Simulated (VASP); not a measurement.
An input for the unnamed code (written as the equivalent of a VASP run, and not itself run):

Unnamed-code input:
```yaml
crystal:
  lattice:
    - [4.0817600, 0.0000000, 0.0000000]
    - [0.0000000, 4.0817600, 0.0000000]
    - [0.0000000, 0.0000000, 4.0817600]
  atoms:
    - { symbol: Sc, position: [0.0000000, 0.0000000, 0.0000000] }
    - { symbol: Ga, position: [0.5000000, 0.5000000, 0.0000000] }
    - { symbol: Ga, position: [0.0000000, 0.5000000, 0.5000000] }
    - { symbol: Ga, position: [0.5000000, 0.0000000, 0.5000000] }
kpoints:
  mp_grid: { grid: [11, 11, 11] }
hamiltonian:
  xc: pbesol
  pseudopotentials: { kind: paw }
magnetization: { noncollinear: true, spin_orbit: true }
scf:
  occupations: { method: fermi_dirac, width: 0.136 }
  max_iter: 100
output: { forces: true, stress: true, eigenvalues: true }
```

Question: Write the VASP files for the same calculation (PBEsol+SOC).

Answer: This is not unique; one that fits is 
File POSCAR:
```
ScGa3
1
    4.0817600000     0.0000000000     0.0000000000
    0.0000000000     4.0817600000     0.0000000000
    0.0000000000     0.0000000000     4.0817600000
Sc Ga
1 3
Direct
  0.0000000000   0.0000000000   0.0000000000
  0.5000000000   0.5000000000   0.0000000000
  0.0000000000   0.5000000000   0.5000000000
  0.5000000000   0.0000000000   0.5000000000
```

### KPOINTS
```
Automatic mesh
0
Gamma
11 11 11
0 0 0
```

INCAR:
```
SIGMA = 0.136   # width (eV)
EDIFF = 1E-6
ALGO = Normal
ISIF = 2   # forces and stress, cell fixed
GGA = PS   # PBEsol
LNONCOLLINEAR = T
LCHARG = F
ENCUT = 300   # plane-wave cut-off (eV)
LORBIT = 11
LMAXMIX = 4
LSORBIT = T
LWAVE = F
SYSTEM = ScGa3
NELM = 100   # most electronic steps
MAGMOM = 0.0 0.0 0.0 0.0 0.0 0.0 0.0 0.0 0.0 0.0 0.0 0.0
LREAL = F   # projection in real space or not
ISMEAR = -1
GGA_COMPAT = F
PREC = Accurate
LASPH = T   # aspherical one-centre terms
```

POTCAR, in this order: Sc_sv Ga_d (PBE.64 set). Program: vasp_ncl.

Limits of the translation: each code has its own PAW files, so the cut-off isn't converted (ENCUT is set for VASP's; basis.ecutwfc is left out, and the unnamed code then takes the one that its files recommend); the unnamed code stops its SCF on the density residual and VASP on the energy change (EDIFF).

The structure comes from a computed database's ScGa3 entry; how it stands against other phases isn't given here. The cell was not relaxed at this level. The run is one of a series of settings (GGA_COMPAT = .FALSE., LNONCOLLINEAR = .TRUE., LSORBIT = .TRUE., MAGMOM = 0.0 0.0 0.0 0.0 0.0 0.0 0.0 0.0 0.0 0.0 0.0 0.0, program vasp_ncl against the base run), some of them coarse on purpose.
